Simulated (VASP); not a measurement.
# HfBe (Fm-3m) in VASP: single point with PBE

Aim: the single point of HfBe with PBE.

Everything below comes from runs of VASP 6.6.1. Logs are shortened: lines on timing, memory, paths and dates and some standing lists are left out, and cuts for length are marked.

## 1. The cell of the first run

The structure is cubic, space group Fm-3m (No. 225). Conventional cell: a = 4.769 Å, b = 4.769 Å, c = 4.769 Å, α = 90.00°, β = 90.00°, γ = 90.00°. Within 3.1 Å of Hf (site symmetry m-3m) lie 6 Be at 2.38 Å. Within 3.1 Å of Be (site symmetry m-3m) lie 6 Hf at 2.38 Å.

## 2. Single point, PBE

Contents of INCAR:

```
ALGO     = Normal         # electronic algorithm
EDIFF    = 1E-6           # SCF threshold, eV
ENCUT    = 600            # plane-wave cutoff, eV
GGA      = PE             # functional
GGA_COMPAT= F            
ISIF     = 2              # what is computed and relaxed
ISMEAR   = -5             # smearing method
LASPH    = T              # aspherical terms in the spheres
LCHARG   = F              # write CHGCAR
LREAL    = F              # projectors in reciprocal space
LWAVE    = F              # write WAVECAR
NBANDS   = 13             # bands
NELM     = 120            # most SCF steps
PREC     = Accurate       # precision mode
SIGMA    = 0.1            # smearing width, eV
```

Contents of KPOINTS:

```
k-points
0
Gamma
  6 6 6
```

Contents of POSCAR:

```
HfBe
1.0
    0.0000000000      2.3845950000      2.3845950000
    2.3845950000      0.0000000000      2.3845950000
    2.3845950000      2.3845950000      0.0000000000
Hf Be
1 1
Direct
    0.5000000000      0.5000000000      0.5000000000
    0.0000000000      0.0000000000      0.0000000000
```

Potentials or basis: VASP PAW PBE potentials, release 64 (Hf_pv, Be).

Started as:

```sh
> cat potpaw_PBE.64/Hf_pv/POTCAR potpaw_PBE.64/Be/POTCAR > POTCAR
> mpirun -np 1 vasp_std > vasp.out
```

OUTCAR:

```text
EDIFF = 1E-6
   ENCUT = 600
   GGA = PE
   ISIF = 2
   ISMEAR = -5
   LASPH = T
   LREAL = F
   NELM = 120
   PREC = Accurate

 ion  position               nearest neighbor table
   1  0.500  0.500  0.500-   2 2.38   2 2.38   2 2.38   2 2.38   2 2.38   2 2.38
   2  0.000  0.000  0.000-   1 2.38   1 2.38   1 2.38   1 2.38   1 2.38   1 2.38

  LATTYP: Found a face centered cubic cell.
 ALAT       =     4.7691900000

  Lattice vectors:

 A1 = (   0.0000000000,   2.3845950000,   2.3845950000)
 A2 = (   2.3845950000,   0.0000000000,   2.3845950000)
 A3 = (   2.3845950000,   2.3845950000,   0.0000000000)

Analysis of symmetry for initial positions (statically):
=====================================================================
 Subroutine PRICEL returns:
 Original cell was already a primitive cell.

 Routine SETGRP: Setting up the symmetry group for a
 face centered cubic supercell.

 Subroutine GETGRP returns: Found 48 space group operations
 (whereof 48 operations were pure point group operations)
 out of a pool of 48 trial point group operations.

The static configuration has the point symmetry O_h .

Analysis of symmetry for dynamics (positions and initial velocities):
=====================================================================
 Subroutine PRICEL returns:
 Original cell was already a primitive cell.

 Routine SETGRP: Setting up the symmetry group for a
 face centered cubic supercell.

 Subroutine GETGRP returns: Found 48 space group operations
 (whereof 48 operations were pure point group operations)
 out of a pool of 48 trial point group operations.

The dynamic configuration has the point symmetry O_h .

 Subroutine INISYM returns: Found 48 space group operations
 (whereof 48 operations are pure point group operations),
 and found     1 'primitive' translations

----------------------------------------------------------------------------------------

                                     Primitive cell

  volume of cell :      27.1190

  direct lattice vectors                    reciprocal lattice vectors
     0.000000000  2.384595000  2.384595000    -0.209679212  0.209679212  0.209679212
     2.384595000  0.000000000  2.384595000     0.209679212 -0.209679212  0.209679212
     2.384595000  2.384595000  0.000000000     0.209679212  0.209679212 -0.209679212

  length of vectors
[... 82 lines left out ...]
   ISYM   =      2    0-nonsym 1-usesym 2-fastsym
   POTIM  = 0.5000    time-step for ionic-motion
   TEBEG  =    0.0;   TEEND  =   0.0 temperature during run
   PSTRESS=    0.0 pullay stress
   NELECT =      12.0000    total number of electrons
   NUPDOWN=      -1.0000    fix difference up-down
   EMIN   =  10.00;   EMAX   =-10.00  energy-range for DOS
   EFERMI =   0.00;   METHOD = LEGACY
   ISMEAR =    -5;   SIGMA  =   0.10  broadening in eV -4-tet -1-fermi 0-gaus
   EFERMI_NEDOS =   21; number of points for ismear=-14 and -15
   IALGO  =     38    algorithm
   IMIX   =      4    mixing-type and parameters
     AMIX     =   0.40;   BMIX     =  1.00
     AMIX_MAG =   1.60;   BMIX_MAG =  1.00
  volume/ion in A,a.u.               =      13.56        91.50
  Fermi-wavevector in a.u.,A,eV,Ry     =   1.247510  2.357452 21.174483  1.556281
  Thomas-Fermi vector in A             =   2.381639
   LORBIT       =      0    0 simple, 1 ext, 2 COOP (PROOUT), +10 PAW based schemes
   GGA     = PE    functional components
   LHFCALC =     F    Hartree Fock is set to
   AEXX    =    0.0000 exact exchange contribution
   IVDW    =     0    specifies the selected vdW correction
   LEPSILON=     F    determine dielectric tensor
   LRPA    =     F    only Hartree local field effects (RPA)
 non-spin polarized calculation
 Fermi weights with tetrahedron method with Bloechl corrections
  energy-cutoff  :      600.00
  volume of cell :       27.12
 maximum number of plane-waves:       934
   NGX = 13   NGY = 13   NGZ = 13

 number of electron      11.9999999 magnetization

 Free energy of the ion-electron system (eV)
  ---------------------------------------------------
  ext. energy  EPLUGINS =         0.00000000
  ---------------------------------------------------
  free energy    TOTEN  =       -12.42996177 eV

  energy without entropy =      -12.42996177  energy(sigma->0) =      -12.42996177

 E-fermi :   5.1752     XC(G=0): -11.5783

 val. band max:        5.1321916696   @ k =   0.5000   0.1667   0.0000
 cond. band min:       5.2855174027   @ k =  -0.3333   0.3333   0.1667
 fundamental gap:      0.1533257331
 Fermi energy:         5.1752130493

 k-point     1 :       0.0000    0.0000    0.0000
  band No.  band energies     occupation
      1     -23.9748      2.00000
      2     -23.9748      2.00000
      3     -23.9748      2.00000
      4      -2.7097      2.00000
      5       6.7976      0.00000
      6       6.7976      0.00000
      7       6.7976      0.00000
      8       8.6003      0.00000
      9       8.6003      0.00000
     10      11.1582      0.00000
     11      11.1582      0.00000
     12      11.1582      0.00000
     13      15.9066      0.00000
[... 226 lines left out ...]
  band No.  band energies     occupation
      1     -24.3755      2.00000
      2     -24.2324      2.00000
      3     -24.1579      2.00000
      4       1.7839      2.00000
      5       3.8397      2.00000
      6       4.2066      2.00000
      7       5.4599      0.00000
      8       9.8513      0.00000
      9      11.5625      0.00000
     10      11.7630      0.00000
     11      11.8541      0.00000
     12      15.3879      0.00000
     13      19.5077      0.00000

------------------------ aborting loop because EDIFF is reached ----------------------------------------

  FORCE on cell =-STRESS in cart. coord.  units (eV):
  Direction    XX          YY          ZZ          XY          YZ          ZX
  --------------------------------------------------------------------------------------
  -------------------------------------------------------------------------------------
  Total        5.3510356      5.3510356      5.3510356      0.0000000     -0.0000000      0.0000000
  in kB      316.1364238    316.1364238    316.1364238      0.0000000     -0.0000000      0.0000000
  external PRESSURE =     316.1364238 kB  Pullay stress =       0.0000000 kB

 VOLUME and BASIS-vectors are now :
 -----------------------------------------------------------------------------
  energy-cutoff  :      600.00
  volume of cell :       27.12
      direct lattice vectors                 reciprocal lattice vectors
     0.000000000  2.384595000  2.384595000    -0.209679212  0.209679212  0.209679212
     2.384595000  0.000000000  2.384595000     0.209679212 -0.209679212  0.209679212
     2.384595000  2.384595000  0.000000000     0.209679212  0.209679212 -0.209679212

 POSITION                                       TOTAL-FORCE (eV/Angst)
 -----------------------------------------------------------------------------------
      2.38460      2.38460      2.38460         0.000000      0.000000      0.000000
      0.00000      0.00000      0.00000        -0.000000     -0.000000     -0.000000
 -----------------------------------------------------------------------------------
    total drift:                                0.000000      0.000000      0.000000

  FREE ENERGIE OF THE ION-ELECTRON SYSTEM (eV)
  ---------------------------------------------------
  free  energy   TOTEN  =       -12.4299617671 eV

  energy  without entropy=      -12.4299617671  energy(sigma->0) =      -12.42996177
```

OSZICAR:

```text
N       E                     dE             d eps       ncg     rms          rms(c)
DAV:   1     0.198512787289E+02    0.19851E+02   -0.75377E+03   424   0.977E+02
DAV:   2    -0.124852342967E+02   -0.32337E+02   -0.31130E+02   539   0.190E+02
DAV:   3    -0.134101267593E+02   -0.92489E+00   -0.92139E+00   516   0.210E+01
DAV:   4    -0.134148037542E+02   -0.46770E-02   -0.47491E-02   474   0.195E+00
DAV:   5    -0.134148382204E+02   -0.34466E-04   -0.35409E-04   526   0.149E-01    0.606E+01
DAV:   6    -0.125832029223E+02    0.83164E+00   -0.96242E-01   481   0.647E+00    0.373E+01
DAV:   7    -0.124612543656E+02    0.12195E+00   -0.88259E-01   481   0.616E+00    0.358E+00
DAV:   8    -0.124298475260E+02    0.31407E-01   -0.12411E-01   441   0.239E+00    0.506E-01
DAV:   9    -0.124299725863E+02   -0.12506E-03   -0.32867E-03   521   0.501E-01    0.134E-01
DAV:  10    -0.124299202563E+02    0.52330E-04   -0.14425E-04   494   0.849E-02    0.111E-01
DAV:  11    -0.124299651553E+02   -0.44899E-04   -0.18261E-05   486   0.297E-02    0.137E-02
DAV:  12    -0.124299612603E+02    0.38950E-05   -0.83534E-07   359   0.699E-03    0.308E-03
DAV:  13    -0.124299617671E+02   -0.50673E-06   -0.11733E-07   298   0.296E-03
   1 F= -.12429962E+02 E0= -.12429962E+02  d E =0.000000E+00
```

stdout:

```text
POSCAR found type information on POSCAR HfBe
 POSCAR found :  2 types and       2 ions
 scaLAPACK will be used
 LDA part: xc-table for (Slater+PW92), standard interpolation
 POSCAR, INCAR and KPOINTS ok, starting setup
 FFT: planning ... GRIDC
 FFT: planning ... GRID_SOFT
 FFT: planning ... GRID
 WAVECAR not read
 entering main loop
 -----------------------------------------------------------------------------
|                                                                             |
|           W    W    AA    RRRRR   N    N  II  N    N   GGGG   !!!           |
|           W    W   A  A   R    R  NN   N  II  NN   N  G    G  !!!           |
|           W    W  A    A  R    R  N N  N  II  N N  N  G       !!!           |
|           W WW W  AAAAAA  RRRRR   N  N N  II  N  N N  G  GGG   !            |
|           WW  WW  A    A  R   R   N   NN  II  N   NN  G    G                |
|           W    W  A    A  R    R  N    N  II  N    N   GGGG   !!!           |
|                                                                             |
|     Tetrahedron method does not include variations of the Fermi             |
|     occupations, so forces and stress will be inaccurate. We suggest        |
|     using a different smearing scheme ISMEAR = 1 or 2 for metals in         |
|     relaxations.                                                            |
|                                                                             |
 -----------------------------------------------------------------------------
```

Run time: 5.6 s. Hardware: 1 thread of Intel Xeon Platinum 8488C (Sapphire Rapids), shared host; peak memory 0.16 GiB.

What came out:

- Free energy: -12.4300 eV
- Pressure: 31.6 GPa
- Band gap on the k mesh: zero (bands 6 and 7 overlap by 2.28 eV)

Caveat: the k points lie up to 0.38 Å⁻¹ apart, too coarse for converged energies and pressures of a metal; spin-orbit coupling is left out, which moves the levels of the heavy elements; tetrahedron occupations give inexact forces and stress in metals.

The gap in the log of VASP goes by the Fermi energy; the results here count the filled bands.